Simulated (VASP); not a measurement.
# CoGe (Pm-3m) in VASP: single point with PBE

Aim: the single point of CoGe with PBE.

Program: VASP 6.6.1. These are calculated values, not measurements. Logs are shortened: lines on timing, memory, paths and dates and some standing lists are left out, and cuts for length are marked.

### 1 The cell of the first run

Symmetry: Pm-3m, No. 221, cubic system. The conventional cell has a = 2.989 Å, b = 2.989 Å, c = 2.989 Å, α = 90.00°, β = 90.00°, γ = 90.00°. Within 3.4 Å of Co (site symmetry m-3m) lie 8 Ge at 2.59 Å and 6 Co at 2.99 Å. Ge (site symmetry m-3m) has 8 Co at 2.59 Å and 6 Ge at 2.99 Å within 3.4 Å.

### 2 Single point, PBE

Input file POSCAR:

```
CoGe
1.0
    2.9886550000      0.0000000000      0.0000000000
    0.0000000000      2.9886550000      0.0000000000
    0.0000000000      0.0000000000      2.9886550000
Co Ge
1 1
Direct
    0.5000000000      0.5000000000      0.5000000000
    0.0000000000      0.0000000000      0.0000000000
```

Input file INCAR.step1:

```
PREC = Accurate
ENCUT = 520
EDIFF = 1E-6
ISMEAR = -1
SIGMA = 0.1
LREAL = F
LASPH = T
NELM = 120
ALGO = Normal
ISIF = 2
LWAVE = F
LCHARG = T
LMAXMIX = 4
GGA = PE
NBANDS = 18
GGA_COMPAT = F
NEDOS = 2001
LORBIT = 11
```

Input file KPOINTS.step1:

```
regular mesh
0
Gamma
  11 11 11
```

Input file INCAR.step2:

```
PREC = Accurate
ENCUT = 520
EDIFF = 1E-6
ISMEAR = -5
SIGMA = 0.1
LREAL = F
LASPH = T
NELM = 120
ALGO = Normal
ISIF = 2
LWAVE = F
LCHARG = F
LMAXMIX = 4
GGA = PE
LORBIT = 10
NBANDS = 18
NEDOS = 1001
ICHARG = 11
GGA_COMPAT = F
```

Input file KPOINTS.step2:

```
regular mesh
0
Gamma
  17 17 17
```

Potentials or basis: VASP PAW PBE potentials, release 64 (Co, Ge_d).

The run is started by

```sh
$ cat potpaw_PBE.64/Co/POTCAR potpaw_PBE.64/Ge_d/POTCAR > POTCAR
$ cp INCAR.step1 INCAR
$ cp KPOINTS.step1 KPOINTS
$ mpirun -np 1 vasp_std > vasp.out
$ cp INCAR.step2 INCAR
$ cp KPOINTS.step2 KPOINTS
$ mpirun -np 1 vasp_std > vasp.out
```

OUTCAR:

```text
PREC = Accurate
   ENCUT = 520
   EDIFF = 1E-6
   ISMEAR = -5
   LREAL = F
   LASPH = T
   NELM = 120
   ISIF = 2
   GGA = PE
   LORBIT = 10
   ICHARG = 11

 ion  position               nearest neighbor table
   1  0.500  0.500  0.500-   2 2.59   2 2.59   2 2.59   2 2.59   2 2.59   2 2.59   2 2.59   2 2.59

   2  0.000  0.000  0.000-   1 2.59   1 2.59   1 2.59   1 2.59   1 2.59   1 2.59   1 2.59   1 2.59

  LATTYP: Found a simple cubic cell.
 ALAT       =     2.9886550000

  Lattice vectors:

 A1 = (   2.9886550000,   0.0000000000,   0.0000000000)
 A2 = (   0.0000000000,   2.9886550000,   0.0000000000)
 A3 = (   0.0000000000,   0.0000000000,   2.9886550000)

Analysis of symmetry for initial positions (statically):
=====================================================================
 Subroutine PRICEL returns:
 Original cell was already a primitive cell.

 Routine SETGRP: Setting up the symmetry group for a
 simple cubic supercell.

 Subroutine GETGRP returns: Found 48 space group operations
 (whereof 48 operations were pure point group operations)
 out of a pool of 48 trial point group operations.

The static configuration has the point symmetry O_h .

Analysis of symmetry for dynamics (positions and initial velocities):
=====================================================================
 Subroutine PRICEL returns:
 Original cell was already a primitive cell.

 Routine SETGRP: Setting up the symmetry group for a
 simple cubic supercell.

 Subroutine GETGRP returns: Found 48 space group operations
 (whereof 48 operations were pure point group operations)
 out of a pool of 48 trial point group operations.

The dynamic configuration has the point symmetry O_h .

 Subroutine INISYM returns: Found 48 space group operations
 (whereof 48 operations are pure point group operations),
 and found     1 'primitive' translations

----------------------------------------------------------------------------------------

                                     Primitive cell

  volume of cell :      26.6948

  direct lattice vectors                    reciprocal lattice vectors
     2.988655000  0.000000000  0.000000000     0.334598674  0.000000000  0.000000000
     0.000000000  2.988655000  0.000000000     0.000000000  0.334598674  0.000000000
     0.000000000  0.000000000  2.988655000     0.000000000  0.000000000  0.334598674

  length of vectors
     2.988655000  2.988655000  2.988655000     0.334598674  0.334598674  0.334598674

  position of ions in fractional coordinates (direct lattice)
     0.500000000  0.500000000  0.500000000
     0.000000000  0.000000000  0.000000000

  ion indices of the primitive-cell ions
   primitive index   ion index
                 1           1
                 2           2

----------------------------------------------------------------------------------------

 KPOINTS: regular mesh

Automatic generation of k-mesh.
 Grid dimensions read from file:
 generate k-points for:   17   17   17

 Generating k-lattice:

  Cartesian coordinates                     Fractional coordinates (reciprocal lattice)
     0.019682275  0.000000000  0.000000000     0.058823529  0.000000000  0.000000000
     0.000000000  0.019682275  0.000000000     0.000000000  0.058823529  0.000000000
     0.000000000  0.000000000  0.019682275     0.000000000  0.000000000  0.058823529

  Length of vectors
     0.019682275  0.019682275  0.019682275

  Shift w.r.t. Gamma in fractional coordinates (k-lattice)
     0.000000000  0.000000000  0.000000000

 TETIRR: Found   2433 inequivalent tetrahedra from    29478

 Subroutine IBZKPT returns following result:
 ===========================================

 Found    165 irreducible k-points:

 Following reciprocal coordinates:
            Coordinates               Weight
  0.000000  0.000000  0.000000      1.000000
  0.058824  0.000000  0.000000      6.000000
  0.117647  0.000000  0.000000      6.000000
  0.176471  0.000000  0.000000      6.000000
  0.235294  0.000000  0.000000      6.000000
  0.294118  0.000000  0.000000      6.000000
[... 16 lines left out ...]
  0.411765  0.117647  0.000000     24.000000
  0.470588  0.117647  0.000000     24.000000
 [... further k-points ...]
   k-points           NKPTS =    165   k-points in BZ     NKDIM =    165   number of bands    NBANDS=     18
   number of dos      NEDOS =   1001   number of ions     NIONS =      2
   total plane-waves  NPLWV =  13824
   dimension x,y,z NGX =    24 NGY =   24 NGZ =   24
   dimension x,y,z NGXF=    48 NGYF=   48 NGZF=   48
   ions per type =               1   1
   NGX,Y,Z   is equivalent  to a cutoff of  13.35, 13.35, 13.35 a.u.
   NGXF,Y,Z  is equivalent  to a cutoff of  26.70, 26.70, 26.70 a.u.
 SYSTEM =  unknown system
   PREC   = accura    normal or accurate (medium, high low for compatibility)
   ISTART =      0    job   : 0-new  1-cont  2-samecut
   ICHARG =     11    charge: 1-file 2-atom 10-const
   ISPIN  =      1    spin polarized calculation?
   LNONCOLLINEAR =      F non collinear calculations
   LSORBIT =      F    spin-orbit coupling
   LASPH  =      T    aspherical Exc in radial PAW
   ENCUT  =  520.0 eV  38.22 Ry    6.18 a.u.   5.56  5.56  5.56*2*pi/ulx,y,z
   NELM   =    120;   NELMIN=  2; NELMDL=  0     # of ELM steps
   EDIFF  = 0.1E-05   stopping-criterion for ELM
   LREAL  =      F    real-space projection
   EDIFFG = 0.1E-04   stopping-criterion for IOM
   NSW    =      0    number of steps for IOM
   IBRION =     -1    ionic relax: 0-MD 1-quasi-New 2-CG
   NFREE  =      0    steps in history (QN), initial steepest desc. (CG)
   ISIF   =      2    stress and relaxation
   ISYM   =      2    0-nonsym 1-usesym 2-fastsym
   POTIM  = 0.5000    time-step for ionic-motion
   TEBEG  =    0.0;   TEEND  =   0.0 temperature during run
   PSTRESS=    0.0 pullay stress
   NELECT =      23.0000    total number of electrons
   NUPDOWN=      -1.0000    fix difference up-down
   EMIN   =  10.00;   EMAX   =-10.00  energy-range for DOS
   EFERMI =   0.00;   METHOD = LEGACY
   ISMEAR =    -5;   SIGMA  =   0.10  broadening in eV -4-tet -1-fermi 0-gaus
   EFERMI_NEDOS =   21; number of points for ismear=-14 and -15
   IALGO  =     38    algorithm
   IMIX   =      4    mixing-type and parameters
     AMIX     =   0.40;   BMIX     =  1.00
     AMIX_MAG =   1.60;   BMIX_MAG =  1.00
  volume/ion in A,a.u.               =      13.35        90.07
  Fermi-wavevector in a.u.,A,eV,Ry     =   1.557788  2.943792 33.017301  2.426703
  Thomas-Fermi vector in A             =   2.661387
   LORBIT       =     10    0 simple, 1 ext, 2 COOP (PROOUT), +10 PAW based schemes
   GGA     = PE    functional components
   LHFCALC =     F    Hartree Fock is set to
   AEXX    =    0.0000 exact exchange contribution
   IVDW    =     0    specifies the selected vdW correction
   LEPSILON=     F    determine dielectric tensor
   LRPA    =     F    only Hartree local field effects (RPA)
 non-spin polarized calculation
 Fermi weights with tetrahedron method with Bloechl corrections
  energy-cutoff  :      520.00
  volume of cell :       26.69
 maximum number of plane-waves:       739
 NGX is ok and might be reduce to    24

 number of electron      22.9999976 magnetization

 Free energy of the ion-electron system (eV)
  ---------------------------------------------------
  ext. energy  EPLUGINS =         0.00000000
  ---------------------------------------------------
  free energy    TOTEN  =       -11.48920207 eV

  energy without entropy =      -11.48920207  energy(sigma->0) =      -11.48920207

 E-fermi :   9.3735     XC(G=0): -12.7026

 val. band max:        9.3880830713   @ k =   0.4118   0.4118   0.1765
 cond. band min:       9.3585183388   @ k =   0.2941   0.1176   0.0000
 fundamental gap:     -0.0295647325
 Fermi energy:         9.3735237900

 k-point     1 :       0.0000    0.0000    0.0000
  band No.  band energies     occupation
      1     -15.4795      2.00000
      2     -15.4795      2.00000
      3     -15.3852      2.00000
      4     -15.3852      2.00000
      5     -15.3852      2.00000
      6      -3.6844      2.00000
[... 10 lines left out ...]
     17      18.3869      0.00000
     18      30.1974      0.00000

 k-point     2 :       0.0588    0.0000    0.0000
  band No.  band energies     occupation
      1     -15.4793      2.00000
      2     -15.4764      2.00000
      3     -15.3862      2.00000
      4     -15.3862      2.00000
      5     -15.3851      2.00000
      6      -3.6273      2.00000
[... 10 lines left out ...]
     17      18.8217      0.00000
     18      29.1564      0.00000

 k-point     3 :       0.1176    0.0000    0.0000
  band No.  band energies     occupation
      1     -15.4786      2.00000
      2     -15.4676      2.00000
      3     -15.3889      2.00000
      4     -15.3889      2.00000
      5     -15.3847      2.00000
      6      -3.4566      2.00000
[... 10 lines left out ...]
     17      20.1617      0.00000
     18      27.5390      0.00000

 k-point     4 :       0.1765    0.0000    0.0000
  band No.  band energies     occupation
      1     -15.4775      2.00000
      2     -15.4542      2.00000
      3     -15.3930      2.00000
      4     -15.3930      2.00000
      5     -15.3841      2.00000
      6      -3.1744      2.00000
[... 375 lines left out ...]
      4     -15.4021      2.00000
      5     -15.3861      2.00000
      6      -1.5319      2.00000
[... 10 lines left out ...]
     17      21.1365      0.00000
     18      21.9780      0.00000

 k-point    23 :       0.4118    0.1176    0.0000
  band No.  band energies     occupation
      1     -15.4643      2.00000
      2     -15.4171      2.00000
      3     -15.4112      2.00000
      4     -15.3908      2.00000
      5     -15.3857      2.00000
      6      -0.9583      2.00000
[... 10 lines left out ...]
     17      20.9730      0.00000
     18      21.4426      0.00000

 k-point    24 :       0.4706    0.1176    0.0000
  band No.  band energies     occupation
      1     -15.4638      2.00000
      2     -15.4191      2.00000
      3     -15.4131      2.00000
      4     -15.3854      2.00000
      5     -15.3848      2.00000
      6      -0.5221      2.00000
[... 10 lines left out ...]
     17      20.3425      0.00000
     18      21.6903      0.00000

 [... further k-points ...]

------------------------ aborting loop because EDIFF is reached ----------------------------------------

  FORCE on cell =-STRESS in cart. coord.  units (eV):
  Direction    XX          YY          ZZ          XY          YZ          ZX
  --------------------------------------------------------------------------------------
  -------------------------------------------------------------------------------------
  Total       -1.0390798     -1.0390798     -1.0390798     -0.0000000      0.0000000      0.0000000
  in kB      -62.3637378    -62.3637378    -62.3637378     -0.0000000      0.0000000      0.0000000
  external PRESSURE =     -62.3637378 kB  Pullay stress =       0.0000000 kB

 VOLUME and BASIS-vectors are now :
 -----------------------------------------------------------------------------
  energy-cutoff  :      520.00
  volume of cell :       26.69
      direct lattice vectors                 reciprocal lattice vectors
     2.988655000  0.000000000  0.000000000     0.334598674  0.000000000  0.000000000
     0.000000000  2.988655000  0.000000000     0.000000000  0.334598674  0.000000000
     0.000000000  0.000000000  2.988655000     0.000000000  0.000000000  0.334598674

 POSITION                                       TOTAL-FORCE (eV/Angst)
 -----------------------------------------------------------------------------------
      1.49433      1.49433      1.49433         0.000000      0.000000      0.000000
      0.00000      0.00000      0.00000         0.000000      0.000000      0.000000
 -----------------------------------------------------------------------------------
    total drift:                                0.000000      0.000000     -0.000000

  FREE ENERGIE OF THE ION-ELECTRON SYSTEM (eV)
  ---------------------------------------------------
  free  energy   TOTEN  =       -11.4892020749 eV

  energy  without entropy=      -11.4892020749  energy(sigma->0) =      -11.48920207

 total charge

# of ion       s       p       d       tot
------------------------------------------
    1        0.357   0.378   7.490   8.224
    2        1.123   1.101  10.087  12.311
--------------------------------------------------
tot          1.480   1.479  17.577  20.535
```

It took 46 s on 1 thread of Intel Xeon 8481C, shared host; peak memory 0.2 GiB.

Results:

```
Valence electrons inside the program's atomic spheres : Co 8.22; Ge 12.31
```

Caveat: an odd number of electrons without spin polarisation forces a metal; a magnetic or distorted state may lie lower; the run has no spin polarisation.
